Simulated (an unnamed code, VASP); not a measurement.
# Cross-check of Te2Mo between VASP and the unnamed code, part 2 of 2

One calculation is typed for both programs; each brings its own data sets. How far apart do they land? The cell is taken from a series of runs on this material, whose earlier steps may have relaxed, scaled, displaced or heated it; both programs get it as it stands.

VASP 6.6.1 and the unnamed code.

So far: Starting point; the unnamed code: zone-centre phonons, PBEsol.

**3. VASP: zone-centre phonons, PBEsol**

Level of this step: PBEsol, no spin polarisation; plane waves and PAW (Mo_sv, Te) (VASP).

The same cell, functional, mesh and smearing now go to VASP, with its own data sets.

Lines of VASP's logs that name or quote its potential files are left out.

Input file INCAR:

```
SYSTEM = Te2Mo
PREC = Accurate
ENCUT = 500
EDIFF = 1E-08
NELM = 120
ISMEAR = 1
SIGMA = 0.2
LREAL = .FALSE.
ALGO = Normal
GGA = PS
NBANDS = 19
LASPH = .TRUE.
LORBIT = 11
LWAVE = .FALSE.
LCHARG = .FALSE.
ISIF = 2
IBRION = 8
GGA_COMPAT = .FALSE.
NELMDL = -8
KPAR = 2
```

Input file POSCAR:

```
Te2Mo
1.0
    3.6010829685      0.0000000000      0.0000000000
   -1.8005414842      2.9701231731      0.0000000000
    0.0000000000      0.0000000000     30.4240000000
Mo Te
1 2
Direct
    0.0000000000      0.0000000000      0.3286878780
    0.3383864688      0.6767729376      0.3886476708
    0.6616135312      0.3232270624      0.2687280852
```

Input file KPOINTS:

```
Automatic mesh
0
Gamma
15 15 1
0 0 0
```

The projector-augmented-wave data sets are Mo_sv and Te (PBE family, release 64).

Command:

```bash
> mpirun -np 2 vasp_std
```

Numbers of over 12 decimals in the logs are rounded to 6 here.

What it wrote:

```text
[banner, memory and clock lines left out]
running    2 mpi-ranks, on    1 nodes
 distrk:  each k-point on    1 cores,    2 groups
 distr:  one band on    1 cores,    1 groups

 POSCAR found type information on POSCAR MoTe
 POSCAR found :  2 types and       3 ions
|                                                                             |
|               ----> ADVICE to this user running VASP <----                  |
|                                                                             |
|     You enforced a specific xc type in the INCAR file but a different       |
|     [... a line on the potential file left out ...]
|     I HOPE YOU KNOW WHAT YOU ARE DOING!                                     |
|                                                                             |

 LDA part: xc-table for (Slater+PW92), standard interpolation
 POSCAR, INCAR and KPOINTS ok, starting setup
 FFT: planning ... GRIDC
 FFT: planning ... GRID_SOFT
 FFT: planning ... GRID
 WAVECAR not read
 entering main loop
       N       E                     dE             d eps       ncg     rms          rms(c)
DAV:   1     0.128938020835E+03    0.12894E+03   -0.11925E+04  3456   0.963E+02
DAV:   2    -0.892234814620E+01   -0.13786E+03   -0.13537E+03  3415   0.192E+02
DAV:   3    -0.195829790125E+02   -0.10661E+02   -0.10547E+02  3442   0.465E+01
DAV:   4    -0.198005065208E+02   -0.21753E+00   -0.21705E+00  3574   0.686E+00
DAV:   5    -0.198030760174E+02   -0.25695E-02   -0.25690E-02  3408   0.819E-01
DAV:   6    -0.198031388585E+02   -0.62841E-04   -0.62839E-04  3619   0.105E-01
DAV:   7    -0.198031396914E+02   -0.83289E-06   -0.83266E-06  3405   0.123E-02
DAV:   8    -0.198031397158E+02   -0.24431E-07   -0.23849E-07  3657   0.157E-03    0.156E+01
DAV:   9    -0.193642401142E+02    0.43890E+00   -0.52502E+00  2495   0.127E+01    0.620E+00
DAV:  10    -0.194031574803E+02   -0.38917E-01   -0.63478E+00  2605   0.113E+01    0.483E+00
DAV:  11    -0.190462957307E+02    0.35686E+00   -0.18815E+00  2551   0.661E+00    0.142E+00
DAV:  12    -0.190504367080E+02   -0.41410E-02   -0.12303E-01  2970   0.185E+00    0.863E-01
DAV:  13    -0.190431942888E+02    0.72424E-02   -0.40075E-02  2677   0.113E+00    0.196E-01
DAV:  14    -0.190431746012E+02    0.19688E-04   -0.12100E-03  3107   0.205E-01    0.106E-01
[...]
DAV:  24    -0.190438337478E+02   -0.50217E-05   -0.15211E-07  2689   0.987E-04    0.120E-03
DAV:  25    -0.190438360000E+02   -0.22521E-05   -0.22179E-08  2403   0.423E-04    0.396E-04
DAV:  26    -0.190438373551E+02   -0.13551E-05   -0.13204E-08  2319   0.431E-04    0.486E-04
DAV:  27    -0.190438379994E+02   -0.64429E-06   -0.46034E-09  2386   0.290E-04    0.302E-04
DAV:  28    -0.190438381818E+02   -0.18245E-06    0.10261E-09  2129   0.156E-04    0.102E-04
DAV:  29    -0.190438382365E+02   -0.54654E-07    0.21093E-09  1913   0.114E-04    0.664E-05
DAV:  30    -0.190438382501E+02   -0.13601E-07    0.26221E-09  1734   0.309E-05    0.263E-05
DAV:  31    -0.190438382573E+02   -0.72232E-08    0.26523E-09  1647   0.187E-05
   1 F= -.19043838E+02 E0= -.19044822E+02  d E =0.294986E-02
 Linear response reoptimize wavefunctions to high precision
DAV:   1    -0.190438382589E+02   -0.16016E-08    0.26815E-09  1781   0.114E-05
DAV:   2    -0.190438382590E+02   -0.21828E-10    0.27008E-09  1525   0.382E-06
DAV:   3    -0.190438382590E+02   -0.50932E-10    0.26919E-09  1486   0.189E-06
 Linear response DOF=           6
 Linear response progress:
  Degree of freedom:   1/  6
       N       E                     dE             d eps       ncg     rms          rms(c)
RMM:   1    -0.785921316678E+00   -0.78592E+00    0.41129E+00  2606   0.212E+01
RMM:   2    -0.583902965241E+00    0.20202E+00   -0.30933E-01  3664   0.381E+00    0.109E-01
RMM:   3    -0.584779910541E+00   -0.87695E-03   -0.57521E-03  4769   0.520E-01    0.578E-02
RMM:   4    -0.584235841582E+00    0.54407E-03   -0.44963E-04  5311   0.133E-01    0.220E-02
RMM:   5    -0.584082848558E+00    0.15299E-03   -0.70884E-05  5453   0.447E-02    0.487E-03
[...]
RMM:  13    -0.584145364333E+00   -0.78895E-07   -0.36502E-08  5858   0.188E-04    0.122E-05
RMM:  14    -0.584145099166E+00    0.26517E-06   -0.43100E-08  4971   0.117E-04    0.778E-06
RMM:  15    -0.584145215299E+00   -0.11613E-06    0.43842E-10  5124   0.662E-05    0.257E-06
RMM:  16    -0.584145284677E+00   -0.69378E-07   -0.23031E-09  5470   0.410E-05    0.104E-06
RMM:  17    -0.584145329295E+00   -0.44618E-07   -0.30880E-09  5615   0.256E-05    0.175E-06
RMM:  18    -0.584145294677E+00    0.34618E-07   -0.60825E-10  4629   0.170E-05    0.665E-07
RMM:  19    -0.584145303981E+00   -0.93036E-08   -0.17681E-09  3208   0.993E-06    0.733E-07
 first order change of Fermi-energy   0.17034E-02
 force on displaced ion       1 direction 1 :  -6.823   0.000   0.000
 Linear response progress:
  Degree of freedom:   2/  6
       N       E                     dE             d eps       ncg     rms          rms(c)
RMM:   1    -0.781748899214E+00   -0.78175E+00    0.41887E+00  2576   0.213E+01
RMM:   2    -0.577578042001E+00    0.20417E+00   -0.31279E-01  3644   0.397E+00    0.114E-01
RMM:   3    -0.578421846390E+00   -0.84380E-03   -0.64001E-03  4818   0.553E-01    0.579E-02
RMM:   4    -0.577827962464E+00    0.59388E-03   -0.49206E-04  5425   0.137E-01    0.246E-02
[...]
RMM:   5    -0.717401250800E+00    0.33994E-03   -0.78710E-05  5253   0.513E-02    0.150E-02
RMM:   6    -0.717408274491E+00   -0.70237E-05   -0.20858E-05  5376   0.191E-02    0.504E-03
RMM:   7    -0.717430917297E+00   -0.22643E-04   -0.57650E-06  4865   0.948E-03    0.438E-03
RMM:   8    -0.717437874826E+00   -0.69575E-05   -0.18412E-06  5243   0.422E-03    0.295E-03
RMM:   9    -0.717438918204E+00   -0.10434E-05    0.94625E-07  5647   0.193E-03    0.208E-03
RMM:  10    -0.717438485474E+00    0.43273E-06    0.19267E-07  4838   0.168E-03    0.179E-04
RMM:  11    -0.717439514403E+00   -0.10289E-05    0.51952E-07  5320   0.712E-04    0.899E-05
RMM:  12    -0.717440410099E+00   -0.89570E-06   -0.39424E-08  5117   0.430E-04    0.603E-05
RMM:  13    -0.717440837890E+00   -0.42779E-06    0.24877E-07  4949   0.313E-04    0.366E-05
RMM:  14    -0.717441111148E+00   -0.27326E-06    0.35568E-08  5005   0.257E-04    0.685E-05
RMM:  15    -0.717440612873E+00    0.49828E-06    0.23787E-07  4859   0.185E-04    0.338E-05
RMM:  16    -0.717440761681E+00   -0.14881E-06   -0.37294E-09  4935   0.760E-05    0.980E-06
RMM:  17    -0.717440772453E+00   -0.10772E-07    0.56414E-08  5167   0.415E-05    0.537E-06
RMM:  18    -0.717440879587E+00   -0.10713E-06   -0.62624E-10  5272   0.299E-05    0.199E-06
RMM:  19    -0.717440910147E+00   -0.30559E-07    0.11590E-09  5753   0.170E-05    0.239E-06
RMM:  20    -0.717440927585E+00   -0.17438E-07    0.12980E-08  5215   0.115E-05    0.980E-07
RMM:  21    -0.717440911133E+00    0.16451E-07    0.16614E-09  4121   0.707E-06    0.910E-07
RMM:  22    -0.717440928984E+00   -0.17850E-07    0.16152E-09  4713   0.597E-06    0.506E-07
RMM:  23    -0.717440928643E+00    0.34052E-09    0.12746E-09  2948   0.332E-06    0.300E-07
 first order change of Fermi-energy   0.11907E-02
 force on displaced ion       1 direction 3 :  -0.000  -0.610 -16.313
 Linear response progress:
  Degree of freedom:   4/  6
       N       E                     dE             d eps       ncg     rms          rms(c)
RMM:   1    -0.411073883141E-01   -0.41107E-01   -0.92092E-03 10651   0.936E-01
RMM:   2    -0.376534924628E-01    0.34539E-02   -0.41865E-03  7358   0.308E-01    0.707E-02
RMM:   3    -0.377163708789E-01   -0.62878E-04   -0.28356E-04  7341   0.783E-02    0.412E-02
RMM:   4    -0.377259848033E-01   -0.96139E-05   -0.23350E-05  7649   0.250E-02    0.255E-02
RMM:   5    -0.377403589489E-01   -0.14374E-04   -0.78523E-06  7110   0.166E-02    0.286E-03
RMM:   6    -0.377348467962E-01    0.55122E-05   -0.60075E-07  7587   0.464E-03    0.128E-03
RMM:   7    -0.377320993542E-01    0.27474E-05    0.62585E-09  7157   0.170E-03    0.690E-04
RMM:   8    -0.377305818650E-01    0.15175E-05   -0.60052E-09  7653   0.720E-04    0.482E-04
RMM:   9    -0.377303816562E-01    0.20021E-06   -0.21118E-08  7647   0.264E-04    0.924E-05
RMM:  10    -0.377302316524E-01    0.15000E-06   -0.44234E-09  8224   0.832E-05    0.326E-05
RMM:  11    -0.377302187923E-01    0.12860E-07   -0.10067E-08  7705   0.227E-05    0.892E-06
RMM:  12    -0.377302119355E-01    0.68568E-08   -0.51743E-09  7970   0.908E-06    0.233E-06
 first order change of Fermi-energy  -0.85736E-03
 force on displaced ion       2 direction 1 :  -4.603   0.004   0.002
 Linear response progress:
  Degree of freedom:   5/  6
       N       E                     dE             d eps       ncg     rms          rms(c)
RMM:   1    -0.399444600220E-01   -0.39944E-01   -0.13381E-02  6038   0.919E-01
RMM:   2    -0.363984061773E-01    0.35461E-02   -0.41161E-03  4160   0.302E-01    0.703E-02
RMM:   3    -0.364566095367E-01   -0.58203E-04   -0.28705E-04  4074   0.757E-02    0.406E-02
RMM:   4    -0.364628357316E-01   -0.62262E-05   -0.23979E-05  4152   0.259E-02    0.254E-02
RMM:   5    -0.364722719956E-01   -0.94363E-05   -0.11823E-05  3848   0.230E-02    0.154E-02
RMM:   6    -0.364703991540E-01    0.18728E-05   -0.71561E-06  3825   0.149E-02    0.200E-03
RMM:   7    -0.364652199962E-01    0.51792E-05   -0.84618E-07  4414   0.408E-03    0.896E-04
RMM:   8    -0.364628463818E-01    0.23736E-05   -0.14029E-07  4409   0.855E-04    0.578E-04
RMM:   9    -0.364626543797E-01    0.19200E-06    0.56742E-08  4319   0.273E-04    0.233E-04
RMM:  10    -0.364623860012E-01    0.26838E-06    0.45227E-09  4386   0.122E-04    0.209E-05
RMM:  11    -0.364623870775E-01   -0.10763E-08    0.16196E-09  4455   0.340E-05    0.172E-05
 first order change of Fermi-energy  -0.71051E-01
 force on displaced ion       2 direction 2 :  -0.000  -5.071  -0.311
 Linear response progress:
  Degree of freedom:   6/  6
       N       E                     dE             d eps       ncg     rms          rms(c)
RMM:   1    -0.911504812194E-01   -0.91150E-01    0.19559E-02  5996   0.110E+00
RMM:   2    -0.864971562890E-01    0.46533E-02   -0.62809E-03  4195   0.364E-01    0.184E-01
RMM:   3    -0.864441496626E-01    0.53007E-04   -0.10470E-03  3820   0.174E-01    0.171E-01
RMM:   4    -0.863822114388E-01    0.61938E-04   -0.21235E-04  3814   0.835E-02    0.108E-01
RMM:   5    -0.864245711496E-01   -0.42360E-04   -0.10700E-04  3811   0.590E-02    0.927E-02
RMM:   6    -0.864100929595E-01    0.14478E-04   -0.89166E-05  3806   0.567E-02    0.903E-03
RMM:   7    -0.864115592249E-01   -0.14663E-05   -0.84197E-06  4368   0.151E-02    0.845E-03
RMM:   8    -0.864108223845E-01    0.73684E-06   -0.47845E-07  4191   0.324E-03    0.632E-03
RMM:   9    -0.864117844283E-01   -0.96204E-06   -0.90296E-08  4327   0.114E-03    0.384E-03
RMM:  10    -0.864123845652E-01   -0.60014E-06   -0.13918E-07  3940   0.205E-03    0.178E-03
RMM:  11    -0.864122792179E-01    0.10535E-06   -0.11529E-08  4303   0.533E-04    0.520E-04
RMM:  12    -0.864130212847E-01   -0.74207E-06   -0.64732E-10  4076   0.245E-04    0.113E-03
RMM:  13    -0.864150735460E-01   -0.20523E-05   -0.20958E-08  4297   0.313E-04    0.250E-04
RMM:  14    -0.864157046509E-01   -0.63110E-06   -0.83653E-08  4448   0.133E-04    0.276E-04
RMM:  15    -0.864162101871E-01   -0.50554E-06   -0.25760E-08  4583   0.168E-04    0.162E-04
RMM:  16    -0.864162667673E-01   -0.56580E-07   -0.10059E-07  4336   0.479E-05    0.100E-04
RMM:  17    -0.864163960967E-01   -0.12933E-06   -0.21018E-08  4571   0.826E-05    0.111E-04
RMM:  18    -0.864164084111E-01   -0.12314E-07   -0.14354E-08  4479   0.355E-05    0.351E-05
RMM:  19    -0.864164123326E-01   -0.39215E-08    0.64716E-10  4649   0.295E-05    0.222E-05
 first order change of Fermi-energy  -0.19862E+00
 force on displaced ion       2 direction 3 :  -0.000  -0.310 -10.053
 Linear response finished
```

Parts of OUTCAR (step 3):

```text
ion  position               nearest neighbor table
   1  0.000  0.000  0.329-   3 2.71   2 2.71   3 2.74   2 2.74   3 2.74   2 2.74
   2  0.338  0.677  0.389-   1 2.71   1 2.74   1 2.74
   3  0.662  0.323  0.269-   1 2.71   1 2.74   1 2.74

  LATTYP: Found a base centered orthorhombic cell.
 ALAT       =     3.6010829685
 B/A-ratio  =     1.6495721976
 C/A-ratio  =     8.4485695737

 Subroutine GETGRP returns: Found  4 space group operations
 (whereof  2 operations were pure point group operations)

The static configuration has the point symmetry C_1h.
 The point group associated with its full space group is C_2h.

 Found     64 irreducible k-points:

   k-points           NKPTS =     64   k-points in BZ     NKDIM =     64   number of bands    NBANDS=     19

   dimension x,y,z NGX =    28 NGY =   28 NGZ =  224
   dimension x,y,z NGXF=    56 NGYF=   56 NGZF=  448

   ENCUT  =  500.0 eV  36.75 Ry    6.06 a.u.   6.57  6.33 55.47*2*pi/ulx,y,z

   NELECT =      26.0000    total number of electrons

 k-points in reciprocal lattice and weights: Automatic mesh
   0.00000000  0.00000000  0.00000000       0.004
   0.06666667  0.00000000  0.00000000       0.018
   0.13333333  0.00000000  0.00000000       0.018
   0.20000000  0.00000000  0.00000000       0.018
   0.26666667  0.00000000  0.00000000       0.018
   0.33333333  0.00000000  0.00000000       0.018
   0.40000000  0.00000000  0.00000000       0.018
   0.46666667  0.00000000  0.00000000       0.018
   0.00000000  0.06666667  0.00000000       0.009
[...]
0.00000000  0.46666667  0.00000000       0.009
   0.06666667  0.46666667  0.00000000       0.009

 average (electrostatic) potential at core
       1 -83.1833       2 -95.9137       3 -95.9137

  Total       -2.5259620      0.0727580      0.0883734      0.0000000      0.0012984      0.0000000
  in kB      -12.4369388      0.3582347      0.4351194      0.0000000      0.0063929      0.0000000
  external PRESSURE =      -3.8811949 kB  Pullay stress =       0.0000000 kB

  energy-cutoff  :      500.00
  volume of cell :      325.40
      direct lattice vectors                 reciprocal lattice vectors
     3.601082969  0.000000000  0.000000000     0.277694241  0.168343187  0.000000000
    -1.800541484  2.970123173  0.000000000     0.000000000  0.336686374  0.000000000
     0.000000000  0.000000000 30.424000000     0.000000000  0.000000000  0.032868788

 POSITION                                       TOTAL-FORCE (eV/Angst)
 -----------------------------------------------------------------------------------
      0.00000      0.00000     10.00000         0.000000      0.000000      0.000000
      0.00000      2.01010     11.82422         0.000000      0.000611      0.026488
      1.80054      0.96002      8.17578        -0.000000     -0.000611     -0.026488
 -----------------------------------------------------------------------------------
    total drift:                                0.000000     -0.000001      0.000051

 Eigenvectors and eigenvalues of the dynamical matrix
 ----------------------------------------------------

   1 f  =    7.572879 THz    47.581803 2PiTHz  252.604057 cm-1    31.318897 meV
             X         Y         Z           dx          dy          dz
      0.000000  0.000000 10.000000    -0.000000   -0.062945   -0.850090
      0.000000  2.010099 11.824217     0.000000    0.027156    0.368721
      1.800541  0.960024  8.175783     0.000000    0.027156    0.368721

   2 f  =    5.333313 THz    33.510192 2PiTHz  177.900161 cm-1    22.056799 meV
             X         Y         Z           dx          dy          dz
      0.000000  0.000000 10.000000    -0.000000   -0.850178    0.062735
      0.000000  2.010099 11.824217     0.000000    0.368620   -0.027398
      1.800541  0.960024  8.175783     0.000000    0.368620   -0.027398

   3 f  =    4.892447 THz    30.740148 2PiTHz  163.194449 cm-1    20.233524 meV
             X         Y         Z           dx          dy          dz
      0.000000  0.000000 10.000000     0.852148   -0.000000    0.000000
      0.000000  2.010099 11.824217    -0.370029    0.000000   -0.000000
      1.800541  0.960024  8.175783    -0.370029    0.000000   -0.000000

   4 f  =    4.786339 THz    30.073452 2PiTHz  159.655070 cm-1    19.794697 meV
             X         Y         Z           dx          dy          dz
      0.000000  0.000000 10.000000    -0.000000    0.000000    0.000000
      0.000000  2.010099 11.824217     0.000000    0.038482    0.706059
      1.800541  0.960024  8.175783    -0.000000   -0.038482   -0.706059

   5 f  =    3.402552 THz    21.378864 2PiTHz  113.496912 cm-1    14.071817 meV
             X         Y         Z           dx          dy          dz
      0.000000  0.000000 10.000000     0.000000   -0.000000   -0.000000
      0.000000  2.010099 11.824217    -0.000000   -0.706059    0.038482
      1.800541  0.960024  8.175783     0.000000    0.706059   -0.038482

   6 f  =    3.328528 THz    20.913760 2PiTHz  111.027751 cm-1    13.765680 meV
             X         Y         Z           dx          dy          dz
      0.000000  0.000000 10.000000     0.000000    0.000000    0.000000
      0.000000  2.010099 11.824217     0.707107   -0.000000    0.000000
      1.800541  0.960024  8.175783    -0.707107    0.000000   -0.000000

   7 f/i=    0.000621 THz     0.003903 2PiTHz    0.020718 cm-1     0.002569 meV
             X         Y         Z           dx          dy          dz
      0.000000  0.000000 10.000000    -0.000000   -0.452473   -0.261530
      0.000000  2.010099 11.824217    -0.000000   -0.521954   -0.301660
      1.800541  0.960024  8.175783    -0.000000   -0.521954   -0.301660

   8 f/i=    0.002212 THz     0.013896 2PiTHz    0.073771 cm-1     0.009146 meV
             X         Y         Z           dx          dy          dz
      0.000000  0.000000 10.000000    -0.000000   -0.261733    0.452784
      0.000000  2.010099 11.824217    -0.000000   -0.301572    0.521820
      1.800541  0.960024  8.175783    -0.000000   -0.301572    0.521820

   9 f/i=    0.003395 THz     0.021332 2PiTHz    0.113251 cm-1     0.014041 meV
             X         Y         Z           dx          dy          dz
      0.000000  0.000000 10.000000     0.523300   -0.000000    0.000000
      0.000000  2.010099 11.824217     0.602560   -0.000000    0.000000
      1.800541  0.960024  8.175783     0.602560   -0.000000    0.000000

 ELASTIC MODULI CONTR FROM IONIC RELAXATION (kBar)
 Direction    XX          YY          ZZ          XY          YZ          ZX
 --------------------------------------------------------------------------------
 XX        -109.7397    -59.9850   -185.2956     -0.0000     60.5544      0.0000
 YY         -59.9850   -101.4950   -174.5171     -0.0000    -73.3915     -0.0000
 ZZ        -185.2956   -174.5171   -390.9281     -0.0000    -11.2599     -0.0000
 XY          -0.0000     -0.0000     -0.0000    -20.6192     -0.0000     56.2794
 YZ          60.5544    -73.3915    -11.2599     -0.0000   -198.4695     -0.0000
 ZX           0.0000     -0.0000     -0.0000     56.2794     -0.0000   -153.6132
 --------------------------------------------------------------------------------
```

This run has no spin polarisation, so a moment on Mo, if there is one, isn't seen.

**4. Side by side**

Known differences besides the potentials themselves: the unnamed code cuts the interaction across the vacuum, VASP repeats the sheet without a dipole correction; the data sets hold 46 valence electrons in the unnamed code (on its PAW soft_1 files) and 26 in VASP; the cutoff is 420 eV in the unnamed code and 500 eV in VASP; the unnamed code makes its cores anew for this functional, VASP keeps those of its PBE data sets. Total energies have different zeros and are not compared.

The two programs side by side:

| quantity | unnamed code | VASP | difference |
| --- | --- | --- | --- |
| optical mode 1 (cm⁻¹) | 110.9 | 111.0 | -0.11 % |
| optical mode 2 (cm⁻¹) | 113.5 | 113.5 | -0.02 % |
| optical mode 3 (cm⁻¹) | 159.1 | 159.7 | -0.35 % |
| optical mode 4 (cm⁻¹) | 163.3 | 163.2 | +0.06 % |
| optical mode 5 (cm⁻¹) | 177.9 | 177.9 | +0.01 % |
| optical mode 6 (cm⁻¹) | 251.6 | 252.6 | -0.41 % |

Modes are paired by rising frequency, not by their patterns, so a pair may set unlike modes beside each other; they are those without the splitting of longitudinal modes. Where the cell holds vacuum, a pressure given here is an average over it and none of the material.

**5. Outcome**

```
r.m.s. difference of the optical zone-centre modes, each program's sorted by frequency (zone-centre phonons, PBEsol) : 0.48 cm⁻¹
```

What this shows: The r.m.s. difference of the optical zone-centre modes, each program's sorted by frequency is 0.48 cm⁻¹ (zone-centre phonons, PBEsol). The data sets hold unlike numbers of valence electrons (46 in the unnamed code and 26 in VASP), so part of the differences may come from the potentials. Such differences can come from data sets, numerical settings and the points named under the comparisons, not from the functional's error against experiment.

[Lines on the potential files, build, host, timing and source positions are cut from VASP's logs without a mark.]

[Logs are printed without paths, hosts, clocks, repeated set-up lines and the standing remarks that a program may print on its own settings, such as how far it seeks lower states.]

[Hosts, paths, dates, database ids (printed as entryN), source tags and the programs' standing remarks are cut or masked in the printed files.]

[VASP runs that did not converge can be left out without a line of their own.]
